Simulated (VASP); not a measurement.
A VASP calculation is set up with these files.

### INCAR
```
ALGO=Normal
EDIFF=1E-7
ENCUT=600
GGA=PE
ISIF=2
ISMEAR=0
LASPH=.True.
LCHARG=.False.
LMAXMIX=4
LREAL=.False.
LWAVE=.False.
NELM=100
PREC=Accurate
SIGMA=0.05
SYSTEM=CdF2
```

POSCAR:
```
CdF2
1
    0.0000000000     2.7874834156     2.7874834156
    2.7462890794     0.0411943362     2.7462890794
    2.7462890794     2.7462890794     0.0411943362
Cd F
1 2
Direct
  0.0000000000   1.0000000000   0.0000000000
  0.2500000000   0.2500000000   0.2500000000
  0.7500000000   0.7500000000   0.7500000000
```

KPOINTS:
```
Automatic mesh
0
Gamma
  8 8 8
```

POTCAR, in this order: Cd F (PBE.64 set). Program: vasp_std.

**Question.** Translate this PBE calculation to Quantum ESPRESSO's pw.x.

**Answer.** One equivalent input (not run):
```
&CONTROL
  calculation = 'scf'
  pseudo_dir = './pseudo'
  outdir = './out'
  tprnfor = .true.
  tstress = .true.
/
&SYSTEM
  ibrav = 0
  nat = 3
  ntyp = 2
  ecutwfc = 102
  occupations = 'smearing'
  smearing = 'gaussian'
  degauss = 0.003675
  input_dft = 'pbe'
/
&ELECTRONS
  conv_thr = 7.3e-09
  electron_maxstep = 100
/
ATOMIC_SPECIES
  Cd 112.414 Cd.upf
  F 18.998 F.upf
CELL_PARAMETERS angstrom
     0.0000000    2.7874834    2.7874834
     2.7462891    0.0411943    2.7462891
     2.7462891    2.7462891    0.0411943
ATOMIC_POSITIONS crystal
  Cd   0.0000000  1.0000000  0.0000000
  F    0.2500000  0.2500000  0.2500000
  F    0.7500000  0.7500000  0.7500000
K_POINTS automatic
  8 8 8 0 0 0
```
What does not carry over: the potentials are each code's own (VASP's PAW set, PseudoDojo norm-conserving files in pw.x), so ENCUT and ecutwfc are chosen apart and not converted; conv_thr bounds pw.x's estimated SCF error, while EDIFF bounds the energy change between steps.

The compound is CdF2 in the fluorite structure. This cell was strained or had an atom moved on purpose.
